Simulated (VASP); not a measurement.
OSZICAR of a VASP run on MgSe (rock salt):

### OSZICAR
```
       N       E                     dE             d eps       ncg     rms          rms(c)
DAV:   1     0.199976896406E+02    0.19998E+02   -0.38617E+03   472   0.873E+02
DAV:   2    -0.171025834593E+02   -0.37100E+02   -0.35372E+02   624   0.153E+02
DAV:   3    -0.189741086127E+02   -0.18715E+01   -0.18715E+01   664   0.415E+01
DAV:   4    -0.189851964662E+02   -0.11088E-01   -0.11088E-01   760   0.362E+00
DAV:   5    -0.189852186249E+02   -0.22159E-04   -0.22159E-04   696   0.116E-01    0.293E+00
DAV:   6    -0.196921577381E+02   -0.70694E+00   -0.36730E+00   464   0.294E+01    0.199E+00
DAV:   7    -0.211616441450E+04   -0.20965E+04   -0.54753E+04   480   0.580E+05    0.327E+01
DAV:   8    -0.198965943137E+02    0.20963E+04   -0.59336E+02   656   0.779E+01    0.169E+00
DAV:   9    -0.196212904725E+02    0.27530E+00   -0.11712E+00   600   0.840E+00    0.989E-01
DAV:  10    -0.196564588843E+02   -0.35168E-01   -0.55649E-02   608   0.201E+00    0.631E-01
DAV:  11    -0.197319106391E+02   -0.75452E-01   -0.60239E-02   568   0.261E+00    0.521E-01
DAV:  12    -0.197297329614E+02    0.21777E-02   -0.11283E-02   568   0.807E-01    0.448E-01
DAV:  13    -0.197310824557E+02   -0.13495E-02   -0.38021E-03   504   0.800E-01    0.441E-01
DAV:  14    -0.197327744082E+02   -0.16920E-02   -0.86638E-04   504   0.343E-01    0.445E-01
DAV:  15    -0.197329332917E+02   -0.15888E-03   -0.19246E-04   608   0.137E-01    0.451E-01
DAV:  16    -0.197329336405E+02   -0.34881E-06   -0.17230E-06   656   0.126E-02    0.451E-01
DAV:  17    -0.197329438834E+02   -0.10243E-04   -0.19399E-06   640   0.107E-02    0.453E-01
DAV:  18    -0.197329351801E+02    0.87033E-05   -0.24558E-06   480   0.186E-02    0.457E-01
DAV:  19    -0.197328778939E+02    0.57286E-04   -0.50999E-05   544   0.489E-02    0.473E-01
DAV:  20    -0.197328796524E+02   -0.17584E-05   -0.14155E-06   576   0.131E-02    0.480E-01
DAV:  21    -0.197328746125E+02    0.50399E-05   -0.70470E-07   480   0.124E-02    0.481E-01
DAV:  22    -0.197328743417E+02    0.27079E-06   -0.57352E-07   520   0.581E-03    0.477E-01
DAV:  23    -0.197329001454E+02   -0.25804E-04   -0.22571E-06   480   0.208E-02    0.456E-01
DAV:  24    -0.197329085456E+02   -0.84002E-05   -0.10945E-05   472   0.391E-02    0.358E-01
DAV:  25    -0.197329634311E+02   -0.54885E-04   -0.28139E-05   536   0.416E-02    0.254E-01
DAV:  26    -0.197329826979E+02   -0.19267E-04   -0.33034E-06   584   0.173E-02    0.188E-01
DAV:  27    -0.197329911896E+02   -0.84917E-05   -0.70280E-07   528   0.964E-03    0.150E-01
DAV:  28    -0.197329948125E+02   -0.36230E-05   -0.19041E-06   528   0.968E-03    0.111E-01
DAV:  29    -0.197329945411E+02    0.27148E-06   -0.26877E-06   512   0.112E-02    0.732E-02
DAV:  30    -0.197329951628E+02   -0.62173E-06   -0.34898E-06   520   0.117E-02    0.370E-02
DAV:  31    -0.197329951056E+02    0.57219E-07   -0.89565E-07   512   0.639E-03
   1 F= -.19732995E+02 E0= -.19732995E+02  d E =-.137663E-16
```

**Question.** Which electronic solver shows in the log?

**Answer.** It is blocked Davidson (ALGO = Normal, or the opening steps of other solvers). The INCAR had ALGO = Normal.

**Question.** Can the final energy be trusted as converged?

**Answer.** Self-consistency was reached. It stopped with EDIFF = 1E-7, NELM = 100 (TPSS meta-GGA, plane waves, VASP's PBE PAW potentials (set 64)).

The compound is MgSe in the rock salt structure. This cell is one point of a volume scan, at 0.94 of the reference volume.
